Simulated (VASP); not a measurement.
These are LDA (Ceperley-Alder, Perdew-Zunger), VASP's LDA PAW potentials (set 64) (plane waves; VASP) values and carry that method's errors.

VASP ran on this input.

**POSCAR**
```
Ni3Sn
1
    2.5868214377    -4.4805066135     0.0000000000
    2.5868214377     4.4805066135    -0.0000000000
    0.0000000000     0.0000000000     4.1490022928
Ni Sn
6 2
Direct
  0.8404894524   0.6809789049   0.2500000000
  0.1595105476   0.8404894524   0.7500000000
  0.3190210951   0.1595105476   0.2500000000
  0.1595105476   0.3190210951   0.7500000000
  0.8404894524   0.1595105476   0.2500000000
  0.6809789049   0.8404894524   0.7500000000
  0.3333330000   0.6666670000   0.2500000000
  0.6666670000   0.3333330000   0.7500000000
```

### KPOINTS
```
k-points along high-symmetry lines
10
Line-mode
Reciprocal
  0.000000   0.000000   0.000000 ! GAMMA
  0.000000   0.500000   0.000000 ! M

  0.000000   0.500000   0.000000 ! M
 -0.333333   0.666667   0.000000 ! K

 -0.333333   0.666667   0.000000 ! K
  0.000000   0.000000   0.000000 ! GAMMA

  0.000000   0.000000   0.000000 ! GAMMA
  0.000000   0.000000   0.500000 ! A

  0.000000   0.000000   0.500000 ! A
  0.000000   0.500000   0.500000 ! L

  0.000000   0.500000   0.500000 ! L
 -0.333333   0.666667   0.500000 ! H

 -0.333333   0.666667   0.500000 ! H
  0.000000   0.000000   0.500000 ! A

  0.000000   0.500000   0.500000 ! L
  0.000000   0.500000   0.000000 ! M

 -0.333333   0.666667   0.500000 ! H
 -0.333333   0.666667   0.000000 ! K
```

INCAR:
```
SYSTEM = Ni3Sn
PREC = Accurate
ENCUT = 400
EDIFF = 1E-7
NELM = 100
ALGO = Normal
LREAL = .FALSE.
LASPH = .TRUE.
ISMEAR = 0
SIGMA = 0.05
LMAXMIX = 4
LWAVE = .FALSE.
LCHARG = .FALSE.
LORBIT = 11
ICHARG = 11
```

POTCAR, in this order: Ni Sn_d (LDA.64 set). Program: vasp_std. Read from the step before: CHGCAR.

What VASP printed:

File OUTCAR:
```
 ion  position               nearest neighbor table
   1  0.840  0.681  0.250-   3 2.48   5 2.48   2 2.52   2 2.52   6 2.52   6 2.52   7 2.59   7 2.59
                             8 2.59   8 2.59   3 2.70   5 2.70
   2  0.160  0.840  0.750-   4 2.48   6 2.48   1 2.52   3 2.52   1 2.52   3 2.52   8 2.59   8 2.59
                             7 2.59   7 2.59   4 2.70   6 2.70
   3  0.319  0.160  0.250-   1 2.48   5 2.48   2 2.52   2 2.52   4 2.52   4 2.52   7 2.59   7 2.59
                             8 2.59   8 2.59   1 2.70   5 2.70
   4  0.160  0.319  0.750-   6 2.48   2 2.48   5 2.52   5 2.52   3 2.52   3 2.52   8 2.59   8 2.59
                             7 2.59   7 2.59   6 2.70   2 2.70
   5  0.840  0.160  0.250-   1 2.48   3 2.48   4 2.52   6 2.52   4 2.52   6 2.52   7 2.59   7 2.59
                             8 2.59   8 2.59   3 2.70   1 2.70
   6  0.681  0.840  0.750-   4 2.48   2 2.48   5 2.52   5 2.52   1 2.52   1 2.52   8 2.59   8 2.59
                             7 2.59   7 2.59   4 2.70   2 2.70
   7  0.333  0.667  0.250-   1 2.59   3 2.59   5 2.59   5 2.59   3 2.59   1 2.59   2 2.59   2 2.59
                             4 2.59   6 2.59   6 2.59   4 2.59   8 3.64   8 3.64   8 3.64   8 3.64
   8  0.667  0.333  0.750-   4 2.59   6 2.59   2 2.59   2 2.59   6 2.59   4 2.59   5 2.59   5 2.59
                             3 2.59   3 2.59   1 2.59   1 2.59   7 3.64   7 3.64   7 3.64   7 3.64
  LATTYP: Found a hexagonal cell.
 ALAT       =     5.1736432680
 C/A-ratio  =     0.8019498210
 Subroutine PRICEL returns:
 Original cell was already a primitive cell.
 Subroutine GETGRP returns: Found 24 space group operations
The static configuration has the point symmetry D_3d.
 The point group associated with its full space group is D_6h.
The dynamic configuration has the point symmetry D_3d.
 Subroutine INISYM returns: Found 24 space group operations
   k-points           NKPTS =     90   k-points in BZ     NKDIM =     90   number of bands    NBANDS=     52
   number of dos      NEDOS =    301   number of ions     NIONS =      8
   total plane-waves  NPLWV =  36288
   dimension x,y,z NGX =    36 NGY =   36 NGZ =   28
   dimension x,y,z NGXF=    72 NGYF=   72 NGZF=   56
   ions per type =               6   2
   PREC   = accura    normal or accurate (medium, high low for compatibility)
   ISTART =      0    job   : 0-new  1-cont  2-samecut
   ICHARG =     11    charge: 1-file 2-atom 10-const
   ISPIN  =      1    spin polarized calculation?
   LNONCOLLINEAR =      F non collinear calculations
   LSORBIT =      F    spin-orbit coupling
   INIWAV =      1    electr: 0-lowe 1-rand  2-diag
   ENCUT  =  400.0 eV  29.40 Ry    5.42 a.u.   8.44  8.44  6.77*2*pi/ulx,y,z
   NELM   =    100;   NELMIN=  2; NELMDL= -5     # of ELM steps
   EDIFF  = 0.1E-06   stopping-criterion for ELM
   LREAL  =      F    real-space projection
   NLSPLINE    = F    spline interpolate recip. space projectors
   LMAXMIX     =    4 max onsite mixed and CHGCAR
   VOSKOWN=      0    Vosko Wilk Nusair interpolation
   EDIFFG = 0.1E-05   stopping-criterion for IOM
   NSW    =      0    number of steps for IOM
   NBLOCK =      1;   KBLOCK =      1    inner block; outer block
   IBRION =     -1    ionic relax: 0-MD 1-quasi-New 2-CG
   NFREE  =      0    steps in history (QN), initial steepest desc. (CG)
   ISIF   =      2    stress and relaxation
   ISYM   =      2    0-nonsym 1-usesym 2-fastsym
   TEIN   =    0.0    initial temperature
   TEBEG  =    0.0;   TEEND  =   0.0 temperature during run
   SMASS  =  -3.00    Nose mass-parameter (am)
   PSTRESS=    0.0 pullay stress
   NELECT =      88.0000    total number of electrons
   EFERMI =   0.00;   METHOD = LEGACY
   ISMEAR =     0;   SIGMA  =   0.05  broadening in eV -4-tet -1-fermi 0-gaus
   IALGO  =     38    algorithm
   LDIAG  =      T    sub-space diagonalisation (order eigenvalues)
   IMIX   =      4    mixing-type and parameters
     AMIX     =   0.40;   BMIX     =  1.00
     AMIX_MAG =   1.60;   BMIX_MAG =  1.00
     AMIN     =   0.10
   GGA     = CA    functional components
   VOSKOWN =     0    Vosko Wilk Nusair interpolation
   LHFCALC =     F    Hartree Fock is set to
   LHFONE  =     F    Hartree Fock one center treatment
   AEXX    =    0.0000 exact exchange contribution
   IVDW    =     0    specifies the selected vdW correction
   LEPSILON=     F    determine dielectric tensor
   LRPA    =     F    only Hartree local field effects (RPA)
...
```

**OSZICAR**
```
       N       E                     dE             d eps       ncg     rms          rms(c)
DAV:   1     0.749504944438E+03    0.74950E+03   -0.34000E+04  9472   0.241E+03
DAV:   2     0.600201616482E+02   -0.68948E+03   -0.67222E+03  9360   0.562E+02
DAV:   3    -0.451779703550E+02   -0.10520E+03   -0.10238E+03  9468   0.213E+02
DAV:   4    -0.498563125989E+02   -0.46783E+01   -0.46544E+01 10112   0.506E+01
DAV:   5    -0.499767349405E+02   -0.12042E+00   -0.12038E+00 11748   0.724E+00
DAV:   6    -0.499832100766E+02   -0.64751E-02   -0.64749E-02 13464   0.136E+00
DAV:   7    -0.499833605546E+02   -0.15048E-03   -0.15048E-03 13484   0.205E-01
DAV:   8    -0.499833644442E+02   -0.38896E-05   -0.38892E-05 12704   0.299E-02
DAV:   9    -0.499833645426E+02   -0.98467E-07   -0.99682E-07  9048   0.516E-03
   1 F= -.49983365E+02 E0= -.49979104E+02  d E =-.852200E-02
```

**OUTCAR**
```
 val. band max:       11.2514095521   @ k =  -0.1111   0.2222   0.5000

 cond. band min:      11.2707695197   @ k =  -0.0741   0.1481   0.5000



 k-point     1 :       0.0000    0.0000    0.0000
  band No.  band energies     occupation
      1      -9.9608      2.00000
      2      -9.9444      2.00000
      3      -9.9444      2.00000
      4      -9.9429      2.00000
      5      -9.9429      2.00000
      6      -9.9307      2.00000
      7      -9.9307      2.00000
      8      -9.9066      2.00000
      9      -9.8626      2.00000
     10      -9.8626      2.00000
     11      -0.5471      2.00000
     12       3.6037      2.00000
     13       6.8269      2.00000
     14       6.8270      2.00000
     15       7.0176      2.00000
     16       7.0176      2.00000
     17       7.0882      2.00000
     18       7.4308      2.00000
     19       7.6100      2.00000
     20       8.1208      2.00000
     21       8.1208      2.00000
     22       8.4657      2.00000
     23       8.4657      2.00000
     24       8.7879      2.00000
     25       8.8475      2.00000
     26       8.9386      2.00000
     27       9.1458      2.00000
     28       9.3498      2.00000
     29       9.3498      2.00000
     30       9.3969      2.00000
     31       9.3969      2.00000
     32      10.1200      2.00000
     33      10.1200      2.00000
     34      10.2281      2.00000
     35      10.2281      2.00000
     36      10.3255      2.00000
     37      10.3255      2.00000
     38      10.4836      2.00000
     39      10.4836      2.00000
     40      10.8103      2.00000
     41      10.9844      2.00000
     42      11.1218      1.99997
     43      11.1346      1.99985
     44      11.5503      0.00000
     45      11.6242      0.00000
     46      11.6242      0.00000
     47      12.4323      0.00000
     48      12.4323      0.00000
     49      14.1102      0.00000
     50      16.1233      0.00000
     51      17.6473      0.00000
     52      17.6474      0.00000
...
```

The density is held fixed in this step, so its total energy and stress have no physical meaning. Unless said otherwise, spin-orbit coupling is left out, though it shifts the bands of the heavy elements here.

The compound is Ni3Sn in the sg194 structure. It was relaxed first, which changed the volume by -7 %. The run is not spin-polarised, so no magnetic state was tried.
